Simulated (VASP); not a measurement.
OSZICAR of a VASP run on PrCoGe3 (space group I4mm):

File OSZICAR:
```
       N       E                     dE             d eps       ncg     rms          rms(c)
DAV:   1     0.583411800001E+03    0.58341E+03   -0.20340E+04  3088   0.292E+03
DAV:   2     0.927550081452E+02   -0.49066E+03   -0.46291E+03  2928   0.703E+02
DAV:   3    -0.261353330220E+02   -0.11889E+03   -0.11442E+03  3611   0.233E+02
DAV:   4    -0.355943054051E+02   -0.94590E+01   -0.91296E+01  4636   0.722E+01
DAV:   5    -0.361667204898E+02   -0.57242E+00   -0.55389E+00  4651   0.156E+01    0.348E+01
DAV:   6    -0.931097990976E+02   -0.56943E+02   -0.27679E+02  4772   0.791E+01    0.117E+02
DAV:   7    -0.396575767659E+02    0.53452E+02   -0.13156E+02  4505   0.119E+02    0.400E+01
DAV:   8    -0.318260387436E+02    0.78315E+01   -0.34725E+01  4345   0.487E+01    0.178E+01
DAV:   9    -0.328035154334E+02   -0.97748E+00   -0.26623E+01  4560   0.305E+01    0.241E+01
DAV:  10    -0.315181802343E+02    0.12853E+01   -0.42639E+00  4710   0.122E+01    0.141E+01
DAV:  11    -0.315138891483E+02    0.42911E-02   -0.23088E-01  4794   0.215E+00    0.134E+01
DAV:  12    -0.314798248539E+02    0.34064E-01   -0.29545E-01  4336   0.321E+00    0.138E+01
DAV:  13    -0.313862845672E+02    0.93540E-01   -0.82289E-01  4336   0.632E+00    0.109E+01
DAV:  14    -0.313538150453E+02    0.32470E-01   -0.53235E-01  4264   0.503E+00    0.891E+00
DAV:  15    -0.313379062665E+02    0.15909E-01   -0.69019E-02  4411   0.196E+00    0.724E+00
DAV:  16    -0.313331844725E+02    0.47218E-02   -0.20625E-02  4809   0.910E-01    0.708E+00
DAV:  17    -0.313223255129E+02    0.10859E-01   -0.13867E-03  4106   0.271E-01    0.732E+00
DAV:  18    -0.312796903397E+02    0.42635E-01   -0.14650E-02  4280   0.831E-01    0.241E+00
DAV:  19    -0.313013129872E+02   -0.21623E-01   -0.83324E-03  4603   0.828E-01    0.125E+00
DAV:  20    -0.313028459171E+02   -0.15329E-02   -0.57928E-03  4609   0.374E-01    0.115E+00
DAV:  21    -0.313034472812E+02   -0.60136E-03   -0.41582E-03  4569   0.295E-01    0.868E-01
DAV:  22    -0.313024635003E+02    0.98378E-03   -0.52951E-04  3960   0.174E-01    0.797E-01
DAV:  23    -0.313036673071E+02   -0.12038E-02   -0.25094E-04  4202   0.923E-02    0.832E-01
DAV:  24    -0.313080638624E+02   -0.43966E-02   -0.74529E-03  4072   0.413E-01    0.682E-01
DAV:  25    -0.313079296568E+02    0.13421E-03   -0.29580E-02  4528   0.861E-01    0.716E-01
DAV:  26    -0.313149402220E+02   -0.70106E-02   -0.30388E-03  4648   0.278E-01    0.462E-01
DAV:  27    -0.313123688650E+02    0.25714E-02   -0.40706E-03  4496   0.355E-01    0.532E-01
DAV:  28    -0.313138837211E+02   -0.15149E-02   -0.16127E-03  4401   0.259E-01    0.463E-01
DAV:  29    -0.313154869502E+02   -0.16032E-02   -0.40263E-03  4168   0.340E-01    0.423E-01
DAV:  30    -0.313160282474E+02   -0.54130E-03   -0.43297E-04  4512   0.107E-01    0.465E-01
DAV:  31    -0.313162558902E+02   -0.22764E-03   -0.30537E-04  3912   0.881E-02    0.266E-01
DAV:  32    -0.313167021437E+02   -0.44625E-03   -0.34394E-03  3865   0.267E-01    0.212E-01
DAV:  33    -0.313173220769E+02   -0.61993E-03   -0.28541E-04  4059   0.845E-02    0.252E-01
DAV:  34    -0.313174330837E+02   -0.11101E-03   -0.13988E-04  4072   0.541E-02    0.275E-01
DAV:  35    -0.313175015919E+02   -0.68508E-04   -0.13610E-04  4152   0.574E-02    0.237E-01
DAV:  36    -0.313175031013E+02   -0.15094E-05   -0.94172E-06  3645   0.195E-02    0.236E-01
DAV:  37    -0.313175619839E+02   -0.58883E-04   -0.26700E-04  3872   0.695E-02    0.111E-01
DAV:  38    -0.313176139152E+02   -0.51931E-04   -0.89617E-05  4024   0.383E-02    0.609E-02
DAV:  39    -0.313176439853E+02   -0.30070E-04   -0.11027E-05  2842   0.186E-02    0.590E-02
DAV:  40    -0.313176654566E+02   -0.21471E-04   -0.21165E-04  3880   0.615E-02    0.520E-02
DAV:  41    -0.313176803488E+02   -0.14892E-04   -0.70011E-05  4080   0.387E-02    0.256E-02
DAV:  42    -0.313176991673E+02   -0.18818E-04   -0.43906E-06  2001   0.126E-02    0.256E-02
DAV:  43    -0.313176963826E+02    0.27848E-05   -0.21844E-05  3619   0.191E-02    0.229E-02
DAV:  44    -0.313177013688E+02   -0.49863E-05   -0.16945E-06  2102   0.690E-03    0.178E-02
DAV:  45    -0.313177029113E+02   -0.15425E-05   -0.77754E-07  1644   0.749E-03    0.134E-02
DAV:  46    -0.313177035338E+02   -0.62249E-06   -0.26633E-07  1530   0.524E-03
   1 F= -.31317704E+02 E0= -.31277113E+02  d E =-.811801E-01  mag=     0.0531
```

Which electronic solver shows in the log?

It is blocked Davidson (ALGO = Normal, or the opening steps of other solvers). The INCAR had ALGO = Normal.

How was spin treated?

Collinear spin (ISPIN = 2): the summary line carries one mag value, 0.05 μB in the cell.

Can the final energy be trusted as converged?

The calculation finished and met its thresholds. It stopped with EDIFF = 1E-6, NELM = 100 (PBEsol GGA, plane waves, VASP's PBE PAW potentials (set 64)).  That doesn't show that it found the magnetic ground state: it started from 2 μB on Pr and ended almost non-magnetic, with no U on the 4f shell, whereas Pr³⁺ (4f²) normally carries a local moment. A state with a moment on Pr may lie lower.

The structure comes from a computed database's PrCoGe3 entry (I4mm); how it stands against other phases isn't given here. The cell was not relaxed at this level. The k-mesh is coarse (spacing up to 0.41 per Å, 2π included), so the numbers may not be converged in it.
